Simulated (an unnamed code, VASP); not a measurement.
# GeCl2 in two plane-wave programs, part 2 of 2

Wanted: the spread between two codes on one cell, functional and k mesh. The cell is generated by rule, not measured, and may not be a known phase. The cell is taken from a series of runs on this material, whose earlier steps may have relaxed, scaled, displaced or heated it; both programs get it as it stands.

VASP 6.6.1 and the unnamed code.

So far. Step 5 (unnamed code: single point, r2SCAN, pair 2): The run ends at a pressure of 0.37 GPa, with forces up to 0.12 eV/Å.

## Step 6: VASP: single point, r2SCAN, pair 2

Level of this step: r2SCAN; plane waves and PAW (Ge_d, Cl); invented cell (VASP).

The same cell, functional, mesh and smearing now go to VASP, with its own data sets.

Input file INCAR:

```
SYSTEM = GeCl2
PREC = Accurate
ENCUT = 550
EDIFF = 1E-06
NELM = 120
ISMEAR = 0
SIGMA = 0.02
LREAL = .FALSE.
ALGO = Normal
METAGGA = R2SCAN
LASPH = .TRUE.
NBANDS = 34
LORBIT = 11
LWAVE = .FALSE.
LCHARG = .FALSE.
ISIF = 2
GGA_COMPAT = .FALSE.
EFERMI = MIDGAP
LMIXTAU = .TRUE.
KPAR = 2
```

Input file POSCAR:

```
GeCl2
1.0
    6.3207850091      0.0000000000      0.0000000000
    0.0000000000      6.3207850091      0.0000000000
    0.0000000000      0.0000000000      3.9452370847
Ge Cl
2 4
Direct
    0.9922464961      0.9948826451      0.0000000000
    0.4922464961      0.5051173549      0.5000000000
    0.3065866038      0.3084980742      0.0000000000
    0.7092987836      0.7112102541      0.0000000000
    0.8065866038      0.1915019258      0.5000000000
    0.2092987836      0.7887897459      0.5000000000
```

Input file KPOINTS:

```
Automatic mesh
0
Gamma
4 4 8
0 0 0
```

The projector-augmented-wave data sets are Ge_d and Cl (PBE family, release 64).

The run is started by

```sh
$ mpirun -np 2 vasp_std
```

Numbers of over 12 decimals in the logs are rounded to 6 here.

The program printed:

```text
[banner, memory and clock lines left out]
running    2 mpi-ranks, on    1 nodes
[...]
[... a notice as in an earlier step ...]

 LDA part: xc-table for (None), standard interpolation
 POSCAR, INCAR and KPOINTS ok, starting setup
[...]
entering main loop
       N       E                     dE             d eps       ncg     rms          rms(c)
DAV:   1     0.571428027511E+03    0.57143E+03   -0.27645E+04  3904   0.303E+03
DAV:   2     0.497992228410E+02   -0.52163E+03   -0.50822E+03  3300   0.820E+02
DAV:   3    -0.606339410938E+02   -0.11043E+03   -0.10814E+03  3678   0.206E+02
DAV:   4    -0.676815339959E+02   -0.70476E+01   -0.70078E+01  3720   0.630E+01
[...]
DAV:  19    -0.567044855079E+02   -0.44057E-05   -0.27885E-06  2852   0.134E-02    0.335E-02
DAV:  20    -0.567044891594E+02   -0.36514E-05   -0.72988E-07  1784   0.680E-03    0.211E-02
DAV:  21    -0.567044900109E+02   -0.85147E-06   -0.74705E-07  1970   0.772E-03
   1 F= -.56704490E+02 E0= -.56704490E+02  d E =0.000000E+00
```

Hardware: 2 MPI ranks of Intel Xeon 6975P-C (Granite Rapids), shared host.

From OUTCAR (step 6):

```text
  Total        0.2914850      0.3015421      0.1606842      0.0000000      0.0000000      0.0000000
  in kB        2.9628634      3.0650913      1.6333103      0.0000000      0.0000000      0.0000000
  external PRESSURE =       2.5537550 kB  Pullay stress =       0.0000000 kB

 POSITION                                       TOTAL-FORCE (eV/Angst)
 -----------------------------------------------------------------------------------
      6.27178      6.28844      0.00000        -0.095247     -0.064589      0.000000
      3.11138      3.19274      1.97262        -0.095247      0.064589      0.000000
      1.93787      1.94995      0.00000         0.030621      0.050867      0.000000
      4.48333      4.49541      0.00000         0.064626      0.076702      0.000000
      5.09826      1.21044      1.97262         0.030621     -0.050867      0.000000
      1.32293      4.98577      1.97262         0.064626     -0.076702      0.000000
 -----------------------------------------------------------------------------------
    total drift:                                0.014220      0.000000      0.000018

  FREE ENERGIE OF THE ION-ELECTRON SYSTEM (eV)
  ---------------------------------------------------
  free  energy   TOTEN  =       -56.7044900109 eV

  energy  without entropy=      -56.7044900109  energy(sigma->0) =      -56.70449001

[... 1 part as in an earlier step ...]

[... 2 further parts left out ...]
[key lines of the parts left out:]
E-fermi :   2.6452
```

The run ends at a pressure of 0.26 GPa, with forces up to 0.12 eV/Å.

## Step 7: Differences

Both answers:

| quantity | unnamed code | VASP | difference |
| --- | --- | --- | --- |
| pressure (GPa) | 0.37 | 0.26 | +0.12 |
| gap on the k mesh (eV) | 2.290 | 2.299 | -0.009 |

Forces (eV/Å; atoms numbered as in POSCAR):

| atom | unnamed code x, y, z | VASP x, y, z |
| --- | --- | --- |
| Ge1 | -0.097, -0.068, 0.000 | -0.095, -0.065, 0.000 |
| Ge2 | -0.097, 0.068, 0.000 | -0.095, 0.065, 0.000 |
| Cl3 | 0.031, 0.048, 0.000 | 0.031, 0.051, 0.000 |
| Cl4 | 0.066, 0.076, 0.000 | 0.065, 0.077, 0.000 |
| Cl5 | 0.031, -0.048, 0.000 | 0.031, -0.051, 0.000 |
| Cl6 | 0.066, -0.076, 0.000 | 0.065, -0.077, 0.000 |

The forces differ by 1.7 meV/Å r.m.s., which is 3.1 % of the r.m.s. force of 0.055 eV/Å (both taken over all components). A gap on the mesh is an upper bound, since the band edges may lie between its points. VASP's last cycles still show a density residual of 2e-03, so its state may not be settled.

## Step 8: VASP: single point, r2SCAN, pair 3

With cell and atoms fixed, the geometry can't cause a difference; cores, projectors, grids and the points listed under the comparison can.

INCAR is that of step 6.

Input file POSCAR:

```
GeCl2
1.0
    6.3207850091      0.0000000000      0.0000000000
    0.0000000000      6.3207850091      0.0000000000
    0.0000000000      0.0000000000      3.9452370847
Ge Cl
2 4
Direct
    0.9786778644      0.9859272740      0.0000000000
    0.4786778644      0.5140727260      0.5000000000
    0.3204863179      0.3257428615      0.0000000000
    0.7231984977      0.7284550413      0.0000000000
    0.8204863179      0.1742571385      0.5000000000
    0.2231984977      0.7715449587      0.5000000000
```

KPOINTS is that of step 6.

The run is started by

```sh
$ mpirun -np 2 vasp_std
```

The program printed:

```text
[... set-up lines as in an earlier step ...]
 entering main loop
       N       E                     dE             d eps       ncg     rms          rms(c)
DAV:   1     0.589541044457E+03    0.58954E+03   -0.27097E+04  3794   0.313E+03
DAV:   2     0.527658328950E+02   -0.53678E+03   -0.52146E+03  3300   0.827E+02
DAV:   3    -0.600987615028E+02   -0.11286E+03   -0.11036E+03  3664   0.210E+02
DAV:   4    -0.674157410485E+02   -0.73170E+01   -0.72813E+01  3726   0.647E+01
[...]
DAV:  18    -0.566930986663E+02   -0.94521E-04   -0.82317E-05  2704   0.766E-02    0.210E-02
DAV:  19    -0.566931102503E+02   -0.11584E-04   -0.68391E-06  2708   0.214E-02    0.143E-02
DAV:  20    -0.566931096700E+02    0.58023E-06   -0.35966E-06  2540   0.168E-02
   1 F= -.56693110E+02 E0= -.56693110E+02  d E =0.000000E+00
```

From OUTCAR (step 8):

```text
  Total        3.0532155      3.2025672      2.1087331      0.0000000      0.0000000      0.0000000
  in kB       31.0350815     32.5532007     21.4346827      0.0000000      0.0000000      0.0000000
  external PRESSURE =      28.3409883 kB  Pullay stress =       0.0000000 kB

 POSITION                                       TOTAL-FORCE (eV/Angst)
 -----------------------------------------------------------------------------------
      6.18601      6.23183      0.00000         0.356251      0.186004      0.000000
      3.02562      3.24934      1.97262         0.356251     -0.186004      0.000000
      2.02573      2.05895      0.00000        -0.172658     -0.167128      0.000000
      4.57118      4.60441      0.00000        -0.183593     -0.198373      0.000000
      5.18612      1.10144      1.97262        -0.172658      0.167128      0.000000
      1.41079      4.87677      1.97262        -0.183593      0.198373      0.000000
 -----------------------------------------------------------------------------------
    total drift:                               -0.001613      0.000000     -0.000005

  FREE ENERGIE OF THE ION-ELECTRON SYSTEM (eV)
  ---------------------------------------------------
  free  energy   TOTEN  =       -56.6931096700 eV

  energy  without entropy=      -56.6931096700  energy(sigma->0) =      -56.69310967

[... 2 parts as in an earlier step ...]

[... 1 further part left out ...]
[key lines of the parts left out:]
E-fermi :   2.7369
```

The run ends at a pressure of 2.83 GPa, with forces up to 0.40 eV/Å.

## Step 9: unnamed code: single point, r2SCAN, pair 3

The same cell, functional, mesh and smearing now go to the unnamed code, which takes its cutoff from its data sets.

The cell is taken from a series of runs on this material, whose earlier steps may have relaxed, scaled, displaced or heated it; both programs get it as it stands.

Input file input.yaml:

```yaml
crystal:
  lattice:
    - [6.3207850091, 0.0, 0.0]
    - [0.0, 6.3207850091, 0.0]
    - [0.0, 0.0, 3.9452370847]
  atoms:
    - { symbol: Ge, position: [-0.0213221356, -0.014072726, 0.0] }
    - { symbol: Ge, position: [0.4786778644, 0.514072726, 0.5] }
    - { symbol: Cl, position: [0.3204863179, 0.3257428615, 0.0] }
    - { symbol: Cl, position: [0.7231984977, 0.7284550413, 0.0] }
    - { symbol: Cl, position: [0.8204863179, 0.1742571385, 0.5] }
    - { symbol: Cl, position: [0.2231984977, 0.7715449587, 0.5] }
kpoints:
  mp_grid: { grid: [4, 4, 8] }
hamiltonian:
  xc: r2scan
scf:
  occupations: { method: gaussian, width: 0.02 }
output:
  forces: true
  stress: true
  eigenvalues: true
```

The run is started by

```sh
$ dft run input.yaml --threads 8 --pin off --max-ram 14336MiB --backend cpu --events-out ev --progress --plain --runs-dir out
```

The program printed:

```text
[...]
Crystal: 6 atoms, lattice volume = 157.621 Å³
Basis set: ecut = 500 eV, 4059 PW (Γ), exchange–correlation on 192×192×120 points (64 copies of the dense FFT grid, shifted against one another)
Bands: 34, of which v1, the nominal top of the filled ones, is band 28 counted from 1 (27 counted from 0)
Symmetry: 4 space group operations
[...]
k-point 0: bands = [... 24 lower, 1.0886, 1.2357, 1.4419, 3.2070, 5.7024, 5.7713, 6.6135, 8.8319, ... 1 higher]
  k-point 1: bands = [... 24 lower, 1.0796, 1.3827, 1.5321, 3.3463, 5.9986, 6.1747, 6.7144, 8.6468, ... 1 higher]
  k-point 2: bands = [... 24 lower, 0.9714, 1.2561, 1.8705, 3.3770, 6.6054, 7.0760, 7.2036, 8.4694, ... 1 higher]
  k-point 44: bands = [... 24 lower, 0.9909, 0.9909, 1.9375, 1.9375, 7.7166, 7.7166, 7.9295, 7.9295, ... 1 higher]
[key lines of the parts left out:]
SCF converged after 7 iterations
Free energy (F): -12944.725100 eV
Fermi energy:    4.539752 eV
P = ⅓ Tr σ = 2.9597 GPa (29.597 kbar)
```

It took 9.1 s on 8 threads of Arm Neoverse N1, shared host; peak memory 0.88 GiB.

The run ends at a pressure of 2.96 GPa, with forces up to 0.41 eV/Å.

## Step 10: Differences

Compared:

| quantity | unnamed code | VASP | difference |
| --- | --- | --- | --- |
| pressure (GPa) | 2.96 | 2.83 | +0.13 |
| gap on the k mesh (eV) | 2.325 | 2.328 | -0.003 |

Forces (eV/Å; atoms numbered as in POSCAR):

| atom | unnamed code x, y, z | VASP x, y, z |
| --- | --- | --- |
| Ge1 | 0.361, 0.193, 0.000 | 0.356, 0.186, 0.000 |
| Ge2 | 0.361, -0.193, 0.000 | 0.356, -0.186, 0.000 |
| Cl3 | -0.177, -0.171, 0.000 | -0.173, -0.167, 0.000 |
| Cl4 | -0.184, -0.198, 0.000 | -0.184, -0.198, 0.000 |
| Cl5 | -0.177, 0.171, 0.000 | -0.173, 0.167, 0.000 |
| Cl6 | -0.184, 0.198, 0.000 | -0.184, 0.198, 0.000 |

The forces differ by 3.3 meV/Å r.m.s., which is 1.8 % of the r.m.s. force of 0.180 eV/Å (both taken over all components). A gap on the mesh is an upper bound, since the band edges may lie between its points.

## Step 11: Summary of results

```yaml
r_m_s_force_difference_single_point_r2scan_pair_1: 0.43 % of the r.m.s. force
r_m_s_force_difference_single_point_r2scan_pair_2: 1.7 meV/Å
r_m_s_force_difference_single_point_r2scan_pair_3: 3.3 meV/Å
```

In words: The r.m.s. force difference is 3.3 meV/Å (single point, r2SCAN, pair 3), within the 12 meV/Å picked in this series as the mark of a large difference. 2 further pairs of this series are not shown here. Such differences can come from data sets, numerical settings and the points named under the comparisons, not from the functional's error against experiment.

[Lines on the potential files, build, host, timing and source positions are cut from VASP's logs without a mark.]

[Logs are printed without paths, hosts, clocks, repeated set-up lines and the standing remarks that a program may print on its own settings, such as how far it seeks lower states.]

[Hosts, paths, dates, database ids (printed as entryN), source tags and the programs' standing remarks are cut or masked in the printed files.]

[VASP runs that did not converge can be left out without a line of their own.]
